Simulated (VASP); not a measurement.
# AgF (P6_3mc) in VASP: further runs

AgF is run at these levels: PBE; tasks: single point.

Everything below comes from runs of VASP 6.6.1. Logs are shortened: lines on timing, memory, paths and dates and some standing lists are left out, and cuts for length are marked.

### 1 The cell of the first run

The structure is hexagonal, space group P6_3mc (No. 186). The conventional cell has a = 3.086 Å, b = 3.086 Å, c = 7.444 Å, α = 90.00°, β = 90.00°, γ = 120.00°. Within 2.8 Å of Ag (site symmetry 3m) lie 4 F at 2.15 to 2.38 Å. F (site symmetry 3m) has 4 Ag at 2.15 to 2.38 Å within 2.8 Å.

### 2 Single point, PBE

Input file INCAR:

```
SYSTEM = AgF
ALGO     = Normal         ! electronic algorithm
EDIFF    = 1E-6           ! SCF threshold, eV
ENCUT    = 700            ! plane-wave cutoff, eV
GGA      = PE             ! functional
GGA_COMPAT= .False.      
ISIF     = 2              ! what is computed and relaxed
ISMEAR   = -1             ! smearing method
LASPH    = .True.         ! aspherical terms in the spheres
LCHARG   = .False.        ! write CHGCAR
LREAL    = .False.        ! projectors in reciprocal space
LWAVE    = .False.        ! write WAVECAR
NBANDS   = 34             ! bands
NELM     = 120            ! most SCF steps
PREC     = Accurate       ! precision mode
SIGMA    = 0.02           ! smearing width, eV
```

Input file KPOINTS:

```
k-points
0
Gamma
  12 12 4
  0 0 0
```

Input file POSCAR:

```
AgF
1.0
    3.0859289539      0.0000000000      0.0000000000
   -1.5429644770      2.6724928684      0.0000000000
    0.0000000000      0.0000000000      7.4438725527
Ag F
2 2
Direct
    0.3333333333      0.6666666667      0.0432209591
    0.6666666667      0.3333333333      0.5432209591
    0.3333333333      0.6666666667      0.3317790409
    0.6666666667      0.3333333333      0.8317790409
```

Potentials or basis: VASP PAW PBE potentials, release 64 (Ag_sv_GW, F).

Started as:

```sh
$ cat potpaw_PBE.64/Ag_sv_GW/POTCAR potpaw_PBE.64/F/POTCAR > POTCAR
$ mpirun -np 1 vasp_std > vasp.out
```

OUTCAR:

```text
SYSTEM = AgF
   EDIFF = 1E-6
   ENCUT = 700
   GGA = PE
   ISIF = 2
   ISMEAR = -1
   LASPH = .True.
   LREAL = .False.
   NELM = 120
   PREC = Accurate

 ion  position               nearest neighbor table
   1  0.333  0.667  0.043-   3 2.15
   2  0.667  0.333  0.543-   4 2.15
   3  0.333  0.667  0.332-   1 2.15
   4  0.667  0.333  0.832-   2 2.15

  LATTYP: Found a hexagonal cell.
 ALAT       =     3.0859289539
 C/A-ratio  =     2.4121982923

  Lattice vectors:

 A1 = (   3.0859289539,   0.0000000000,   0.0000000000)
 A2 = (  -1.5429644770,   2.6724928684,   0.0000000000)
 A3 = (   0.0000000000,   0.0000000000,   7.4438725527)

Analysis of symmetry for initial positions (statically):
=====================================================================
 Subroutine PRICEL returns:
 Original cell was already a primitive cell.

 Routine SETGRP: Setting up the symmetry group for a
 hexagonal supercell.

 Subroutine GETGRP returns: Found 12 space group operations
 (whereof  6 operations were pure point group operations)
 out of a pool of 24 trial point group operations.

The static configuration has the point symmetry C_3v.
 The point group associated with its full space group is C_6v.

Analysis of symmetry for dynamics (positions and initial velocities):
=====================================================================
 Subroutine PRICEL returns:
 Original cell was already a primitive cell.

 Routine SETGRP: Setting up the symmetry group for a
 hexagonal supercell.

 Subroutine GETGRP returns: Found 12 space group operations
 (whereof  6 operations were pure point group operations)
 out of a pool of 24 trial point group operations.

The dynamic configuration has the point symmetry C_3v.
 The point group associated with its full space group is C_6v.

 Subroutine INISYM returns: Found 12 space group operations
 (whereof  6 operations are pure point group operations),
 and found     1 'primitive' translations

----------------------------------------------------------------------------------------

                                     Primitive cell

  volume of cell :      61.3905

  direct lattice vectors                    reciprocal lattice vectors
     3.085928954  0.000000000  0.000000000     0.324051530  0.187091238  0.000000000
    -1.542964477  2.672492868  0.000000000     0.000000000  0.374182477  0.000000000
     0.000000000  0.000000000  7.443872553     0.000000000  0.000000000  0.134338678

  length of vectors
     3.085928954  3.085928954  7.443872553     0.374182477  0.374182477  0.134338678

  position of ions in fractional coordinates (direct lattice)
     0.333333333  0.666666667  0.043220959
     0.666666667  0.333333333  0.543220959
     0.333333333  0.666666667  0.331779041
     0.666666667  0.333333333  0.831779041

  ion indices of the primitive-cell ions
   primitive index   ion index
                 1           1
                 2           2
                 3           3
                 4           4

----------------------------------------------------------------------------------------

 KPOINTS: k-points

Automatic generation of k-mesh.
 Grid dimensions read from file:
 generate k-points for:   12   12    4

 Generating k-lattice:

  Cartesian coordinates                     Fractional coordinates (reciprocal lattice)
     0.027004294  0.015590937  0.000000000     0.083333333 -0.000000000  0.000000000
     0.000000000  0.031181873  0.000000000     0.000000000  0.083333333  0.000000000
     0.000000000  0.000000000  0.033584670     0.000000000  0.000000000  0.250000000

  Length of vectors
     0.031181873  0.031181873  0.033584670

  Shift w.r.t. Gamma in fractional coordinates (k-lattice)
     0.000000000  0.000000000  0.000000000

 Subroutine IBZKPT returns following result:
 ===========================================

 Found     57 irreducible k-points:

 Following reciprocal coordinates:
            Coordinates               Weight
  0.000000  0.000000  0.000000      1.000000
  0.083333 -0.000000  0.000000      6.000000
  0.166667 -0.000000  0.000000      6.000000
  0.250000  0.000000  0.000000      6.000000
  0.333333 -0.000000  0.000000      6.000000
  0.416667 -0.000000  0.000000      6.000000
[... 16 lines left out ...]
  0.250000  0.000000  0.250000     12.000000
  0.333333 -0.000000  0.250000     12.000000
 [... further k-points ...]
   k-points           NKPTS =     57   k-points in BZ     NKDIM =     57   number of bands    NBANDS=     34
   number of dos      NEDOS =    301   number of ions     NIONS =      4
   total plane-waves  NPLWV =  50176
   dimension x,y,z NGX =    28 NGY =   28 NGZ =   64
   dimension x,y,z NGXF=    56 NGYF=   56 NGZF=  128
   ions per type =               2   2
   NGX,Y,Z   is equivalent  to a cutoff of  15.08, 15.08, 14.29 a.u.
   NGXF,Y,Z  is equivalent  to a cutoff of  30.17, 30.17, 28.59 a.u.
 SYSTEM =  AgF
   PREC   = accura    normal or accurate (medium, high low for compatibility)
   ISTART =      0    job   : 0-new  1-cont  2-samecut
   ICHARG =      2    charge: 1-file 2-atom 10-const
   ISPIN  =      1    spin polarized calculation?
   LNONCOLLINEAR =      F non collinear calculations
   LSORBIT =      F    spin-orbit coupling
   LASPH  =      T    aspherical Exc in radial PAW
   ENCUT  =  700.0 eV  51.45 Ry    7.17 a.u.   6.66  6.66 16.06*2*pi/ulx,y,z
   NELM   =    120;   NELMIN=  2; NELMDL= -5     # of ELM steps
   EDIFF  = 0.1E-05   stopping-criterion for ELM
   LREAL  =      F    real-space projection
   EDIFFG = 0.1E-04   stopping-criterion for IOM
   NSW    =      0    number of steps for IOM
   IBRION =     -1    ionic relax: 0-MD 1-quasi-New 2-CG
   NFREE  =      0    steps in history (QN), initial steepest desc. (CG)
   ISIF   =      2    stress and relaxation
   ISYM   =      2    0-nonsym 1-usesym 2-fastsym
   POTIM  = 0.5000    time-step for ionic-motion
   TEBEG  =    0.0;   TEEND  =   0.0 temperature during run
   PSTRESS=    0.0 pullay stress
   NELECT =      52.0000    total number of electrons
   NUPDOWN=      -1.0000    fix difference up-down
   EMIN   =  10.00;   EMAX   =-10.00  energy-range for DOS
   EFERMI =   0.00;   METHOD = LEGACY
   ISMEAR =    -1;   SIGMA  =   0.02  broadening in eV -4-tet -1-fermi 0-gaus
   EFERMI_NEDOS =   21; number of points for ismear=-14 and -15
   IALGO  =     38    algorithm
   IMIX   =      4    mixing-type and parameters
     AMIX     =   0.40;   BMIX     =  1.00
     AMIX_MAG =   1.60;   BMIX_MAG =  1.00
  volume/ion in A,a.u.               =      15.35       103.57
  Fermi-wavevector in a.u.,A,eV,Ry     =   1.548967  2.927123 32.644438  2.399299
  Thomas-Fermi vector in A             =   2.653841
   LORBIT       =      0    0 simple, 1 ext, 2 COOP (PROOUT), +10 PAW based schemes
   GGA     = PE    functional components
   LHFCALC =     F    Hartree Fock is set to
   AEXX    =    0.0000 exact exchange contribution
   IVDW    =     0    specifies the selected vdW correction
   LEPSILON=     F    determine dielectric tensor
   LRPA    =     F    only Hartree local field effects (RPA)
 non-spin polarized calculation
  energy-cutoff  :      700.00
  volume of cell :       61.39
 maximum number of plane-waves:      2624
 NGX is ok and might be reduce to    28
   NGX = 13   NGY = 13   NGZ = 33

 number of electron      51.9999998 magnetization

 Free energy of the ion-electron system (eV)
  ---------------------------------------------------
  ext. energy  EPLUGINS =         0.00000000
  ---------------------------------------------------
  free energy    TOTEN  =        -8.55455901 eV

  energy without entropy =       -8.55455814  energy(sigma->0) =       -8.55455857

 E-fermi :   2.2218     XC(G=0): -10.5958

 val. band max:        2.0009844260   @ k =   0.4167  -0.0000   0.0000
 cond. band min:       2.3700035187   @ k =   0.0000   0.0000   0.0000
 fundamental gap:      0.3690190927
 Fermi energy:         2.2217852091

 k-point     1 :       0.0000    0.0000    0.0000
  band No.  band energies     occupation
      1     -87.4465      2.00000
      2     -87.4465      2.00000
      3     -50.9508      2.00000
      4     -50.9508      2.00000
      5     -50.9506      2.00000
      6     -50.9506      2.00000
[... 26 lines left out ...]
     33      20.7674      0.00000
     34      21.2164      0.00000

 k-point     2 :       0.0833   -0.0000    0.0000
  band No.  band energies     occupation
      1     -87.4463      2.00000
      2     -87.4462      2.00000
      3     -50.9546      2.00000
      4     -50.9545      2.00000
      5     -50.9518      2.00000
      6     -50.9516      2.00000
[... 26 lines left out ...]
     33      20.2934      0.00000
     34      20.4831      0.00000

 k-point     3 :       0.1667   -0.0000    0.0000
  band No.  band energies     occupation
      1     -87.4455      2.00000
      2     -87.4455      2.00000
      3     -50.9652      2.00000
      4     -50.9651      2.00000
      5     -50.9545      2.00000
      6     -50.9543      2.00000
[... 26 lines left out ...]
     33      18.1734      0.00000
     34      19.2432      0.00000

 k-point     4 :       0.2500    0.0000    0.0000
  band No.  band energies     occupation
      1     -87.4444      2.00000
      2     -87.4444      2.00000
      3     -50.9795      2.00000
      4     -50.9794      2.00000
      5     -50.9582      2.00000
      6     -50.9580      2.00000
[... 26 lines left out ...]
     33      16.4308      0.00000
     34      18.0131      0.00000

 k-point     5 :       0.3333   -0.0000    0.0000
  band No.  band energies     occupation
      1     -87.4433      2.00000
      2     -87.4433      2.00000
      3     -50.9939      2.00000
      4     -50.9938      2.00000
      5     -50.9619      2.00000
      6     -50.9617      2.00000
[... 621 lines left out ...]
 k-point    22 :       0.1667   -0.0000    0.2500
  band No.  band energies     occupation
      1     -87.4455      2.00000
      2     -87.4455      2.00000
      3     -50.9651      2.00000
      4     -50.9651      2.00000
      5     -50.9545      2.00000
      6     -50.9544      2.00000
[... 26 lines left out ...]
     33      17.8515      0.00000
     34      19.6874      0.00000

 k-point    23 :       0.2500    0.0000    0.2500
  band No.  band energies     occupation
      1     -87.4444      2.00000
      2     -87.4444      2.00000
      3     -50.9795      2.00000
      4     -50.9794      2.00000
      5     -50.9582      2.00000
      6     -50.9581      2.00000
[... 26 lines left out ...]
     33      17.7422      0.00000
     34      18.4366      0.00000

 k-point    24 :       0.3333   -0.0000    0.2500
  band No.  band energies     occupation
      1     -87.4433      2.00000
      2     -87.4433      2.00000
      3     -50.9939      2.00000
      4     -50.9938      2.00000
      5     -50.9619      2.00000
      6     -50.9618      2.00000
[... 26 lines left out ...]
     33      17.1428      0.00000
     34      17.5722      0.00000

 [... further k-points ...]

------------------------ aborting loop because EDIFF is reached ----------------------------------------

  FORCE on cell =-STRESS in cart. coord.  units (eV):
  Direction    XX          YY          ZZ          XY          YZ          ZX
  --------------------------------------------------------------------------------------
  -------------------------------------------------------------------------------------
  Total        1.1776951      1.1776951      1.8443195     -0.0000000      0.0000000      0.0000000
  in kB       30.7356255     30.7356255     48.1332653     -0.0000000      0.0000000      0.0000000
  external PRESSURE =      36.5348387 kB  Pullay stress =       0.0000000 kB

 VOLUME and BASIS-vectors are now :
 -----------------------------------------------------------------------------
  energy-cutoff  :      700.00
  volume of cell :       61.39
      direct lattice vectors                 reciprocal lattice vectors
     3.085928954  0.000000000  0.000000000     0.324051530  0.187091238  0.000000000
    -1.542964477  2.672492868  0.000000000     0.000000000  0.374182477  0.000000000
     0.000000000  0.000000000  7.443872553     0.000000000  0.000000000  0.134338678

 POSITION                                       TOTAL-FORCE (eV/Angst)
 -----------------------------------------------------------------------------------
     -0.00000      1.78166      0.32173         0.000000      0.000000      0.081576
      1.54296      0.89083      4.04367         0.000000     -0.000000      0.081576
     -0.00000      1.78166      2.46972        -0.000000     -0.000000     -0.081576
      1.54296      0.89083      6.19166        -0.000000      0.000000     -0.081576
 -----------------------------------------------------------------------------------
    total drift:                               -0.000001      0.000001     -0.001532

  FREE ENERGIE OF THE ION-ELECTRON SYSTEM (eV)
  ---------------------------------------------------
  free  energy   TOTEN  =        -8.5545590122 eV

  energy  without entropy=       -8.5545581357  energy(sigma->0) =       -8.55455857
```

Wall time 2.1 min (1 thread of Intel Xeon Platinum 8375C at 2.90GHz (Ice Lake), shared host); peak memory 0.34 GiB.

What came out:

```yaml
Free_energy: -8.5546 eV
Pressure: 3.7 GPa
Largest_force: 0.082 eV/Å
Band_gap_on_the_k_mesh: 0.37 eV (least direct gap 0.77 eV)
```

Forces on the atoms (eV/Å):
```
Ag   0.000  0.000  0.082
Ag   0.000  0.000  0.082
F    0.000  0.000 -0.082
F    0.000  0.000 -0.082
```

Caveat: the cell stands under pressure; the structure was generated, so it needn't be the stable form of AgF; semilocal functionals underestimate gaps, and a narrow one can read as zero. A k mesh can miss the band edges.

[end of part 1 of 2]
